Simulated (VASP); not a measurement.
A convergence study with VASP on Ti (hcp): one setting is varied, all else stays as given below, so the limit is that of these other settings.

```
CELL_PARAMETERS angstrom
      1.47500    -2.55477     0.00000
      1.47500     2.55477     0.00000
      0.00000     0.00000     4.68000
ATOMIC_POSITIONS crystal
  Ti 0.33333 0.66667 0.25000
  Ti 0.66667 0.33333 0.75000
```

Level of theory: PBEsol GGA, VASP's PBE PAW potentials (set 64) (plane waves; VASP). The tightest run used: 550 eV cut-off, 24×24×14 Γ-centred mesh, tetrahedra with Blöchl corrections, potentials Ti_sv.

```tsv
setting	E (eV/atom)	pressure (GPa)	irreducible k-points
4×4×2 mesh	-8.3050	-6.01	8
5×5×3 mesh	-8.3227	-6.11	10
6×6×3 mesh	-8.3087	-5.72	14
7×7×4 mesh	-8.3221	-6.07	24
8×8×4 mesh	-8.3250	-6.10	30
9×9×5 mesh	-8.3201	-6.01	36
```

**Question.** These are the cheaper rows. Estimate the results at 24×24×14 mesh, and how far the last row shown lies from them.

**Answer.** 
| quantity | tightest run | last row shown is off by |
|---|---|---|
| E (eV/atom) | -8.3212 | 0.0011 |
| pressure (GPa) | -5.98 | -0.03 |

The compound is Ti in the hcp structure. The cell was not relaxed at this level.
